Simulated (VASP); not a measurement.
Consider the following.

```
CELL_PARAMETERS angstrom
      3.54874     0.00000     0.00000
     -1.77437     3.07330     0.00000
      0.00000     0.00000     5.59707
ATOMIC_POSITIONS crystal
  Pt 0.99888 0.99517 0.99486
  S  0.67406 0.34151 0.78564
  S  0.32706 0.66332 0.21950
```

Calculation: PBE GGA, VASP's PBE PAW potentials (set 64) (plane waves; VASP). Numerical set-up: 300 eV cut-off, 6×6×3 Γ-centred mesh, Gaussian smearing of 0.010 eV, potentials Pt S.

At this cut-off the stress carries a Pulay error, which pulls relaxed volumes low.

**Question.** Which forces act on the atoms, in eV/Å?

**Answer.** 
```csv
atom,Fx,Fy,Fz
Pt1,-0.105,0.444,0.829
S2,-0.088,-0.436,-0.724
S3,0.193,-0.008,-0.105
```

**Question.** Give the stress tensor in GPa (positive for a compressed cell).

**Answer.** 
```
 2.62  -0.48   0.89
-0.48   4.10   1.29
 0.89   1.29   2.27
```
The pressure is its mean diagonal, 3.00 GPa.

The structure comes from a computed database's PtS2 entry; how it stands against other phases isn't given here. The cell was not relaxed at this level, atoms are displaced from their ideal sites.
